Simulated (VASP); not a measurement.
HgSe (zinc blende) relaxed at rising pressure, in one space group throughout; other phases were not tried. The pressures are those reached. Calculation: LDA (Ceperley-Alder, Perdew-Zunger), VASP's LDA PAW potentials (set 64) (plane waves; VASP 6.6.1).

```json
[
 {"P (GPa)": "0.01", "V (Å³/atom)": "28.094", "k-mesh": "10×10×10"},
 {"P (GPa)": "4.94", "V (Å³/atom)": "26.161", "k-mesh": "11×11×11"},
 {"P (GPa)": "9.92", "V (Å³/atom)": "24.790", "k-mesh": "11×11×11"},
 {"P (GPa)": "19.90", "V (Å³/atom)": "22.870", "k-mesh": "11×11×11"},
 {"P (GPa)": "29.91", "V (Å³/atom)": "21.529", "k-mesh": "11×11×11"}
]
```

A change of mesh leaves a small step in the series.

Question: Fit an equation of state and predict the volume at 44.97 GPa.

Answer: Least squares on the third-order Birch-Murnaghan form, P = (3B0/2)(y⁷ − y⁵)[1 + (3/4)(B′ − 4)(y² − 1)] with y = (V0/V)^(1/3), gives V0 = 28.097 Å³/atom, B0 = 58 GPa and B′ = 4.9, and so 20.074 Å³/atom. The run gave 20.065 Å³/atom, -0.0 % from the fit.

Pressures at which the relaxation failed are left out.

The compound is HgSe in the zinc blende structure. The cell was not relaxed at this level.
